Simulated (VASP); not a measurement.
Method: PBEsol GGA, VASP's PBE PAW potentials (set 64) (plane waves; VASP).

A VASP calculation is set up with these files.

INCAR:
```
SYSTEM=SnS2
PREC=Accurate; ENCUT=500; LREAL=.FALSE.
LASPH=.TRUE.
EDIFF=1E-6; NELM=100; ALGO=Normal
LMAXMIX=4
ISMEAR=0; SIGMA=0.05
GGA=PS
IBRION=2; NSW=40; ISIF=3
EDIFFG=-0.02; PSTRESS=50
LWAVE=.FALSE.; LCHARG=.FALSE.
```

KPOINTS:
```
K-points
0
Gamma
7 7 4
0 0 0
```

### POSCAR
```
SnS2
1
    1.7995597129    -3.1169293589     0.0000000000
    1.7995597129     3.1169293589     0.0000000000
    0.0000000000     0.0000000000     5.3897524266
Sn S
1 2
Direct
  1.0000000000   0.0000000000   0.0000000000
  0.3333330000   0.6666670000   0.2730337619
  0.6666670000   0.3333330000   0.7269662381
```

POTCAR, in this order: Sn_d S (PBE.64 set). Program: vasp_std.

The run wrote:

**OSZICAR**
```
       N       E                     dE             d eps       ncg     rms          rms(c)
DAV:   1     0.196464433306E+03    0.19646E+03   -0.12638E+04   960   0.186E+03
DAV:   2     0.688697623100E+01   -0.18958E+03   -0.18645E+03  1028   0.404E+02
DAV:   3    -0.139352086450E+02   -0.20822E+02   -0.20029E+02  1203   0.122E+02
DAV:   4    -0.145871671330E+02   -0.65196E+00   -0.65134E+00  1209   0.221E+01
DAV:   5    -0.146037230660E+02   -0.16556E-01   -0.16554E-01  1488   0.360E+00    0.964E+00
DAV:   6    -0.142006899318E+02    0.40303E+00   -0.93719E-01  1429   0.121E+01    0.662E+00
DAV:   7    -0.141649009114E+02    0.35789E-01   -0.28331E-01  1295   0.420E+00    0.158E+00
DAV:   8    -0.141616245947E+02    0.32763E-02   -0.29320E-02  1211   0.191E+00    0.649E-01
DAV:   9    -0.141615591103E+02    0.65484E-04   -0.20999E-03  1193   0.366E-01    0.135E-01
DAV:  10    -0.141615542242E+02    0.48861E-05   -0.24829E-04  1309   0.131E-01    0.761E-02
DAV:  11    -0.141615687533E+02   -0.14529E-04   -0.28367E-05  1159   0.370E-02    0.144E-02
DAV:  12    -0.141615710836E+02   -0.23303E-05   -0.20106E-06  1183   0.118E-02    0.121E-02
DAV:  13    -0.141615713990E+02   -0.31541E-06   -0.76263E-07   845   0.805E-03
   1 F= -.12274660E+02 E0= -.12274660E+02  d E =-.122747E+02
```

**OUTCAR**
```
------------------------ aborting loop because EDIFF is reached ----------------------------------------
  FORCE on cell =-STRESS in cart. coord.  units (eV):
  Direction    XX          YY          ZZ          XY          YZ          ZX
  --------------------------------------------------------------------------------------
  Total        1.8834920      1.8834926      1.8817629      0.0000000      0.0000000      0.0000000
  in kB       49.9093983     49.9094145     49.8635799      0.0000000      0.0000000      0.0000000
  external PRESSURE =      -0.1058691 kB  Pullay stress =      50.0000000 kB
  volume of cell :       60.46
      direct lattice vectors                 reciprocal lattice vectors
     1.799559713 -3.116929359  0.000000000     0.277845740 -0.160414287  0.000000000
     1.799559713  3.116929359  0.000000000     0.277845740  0.160414287  0.000000000
     0.000000000  0.000000000  5.389752427     0.000000000  0.000000000  0.185537279
  FREE ENERGIE OF THE ION-ELECTRON SYSTEM (eV)
  ---------------------------------------------------
  free  energy   TOTEN  =       -14.1615713990 eV

  energy  without entropy=      -14.1615713990  energy(sigma->0) =      -14.16157140
  enthalpy is  TOTEN    =       -12.2746602265 eV   P V=        1.8869111725

 reached required accuracy - stopping structural energy minimisation
```
(Selected blocks of OUTCAR.)

Without a dispersion term in the relaxation, distances and binding between the weakly bound layers, chains or molecules are unreliable, and so is what depends on them.

The compound is SnS2 in the 1T layered structure. It was relaxed first under an external pressure of 5 GPa.
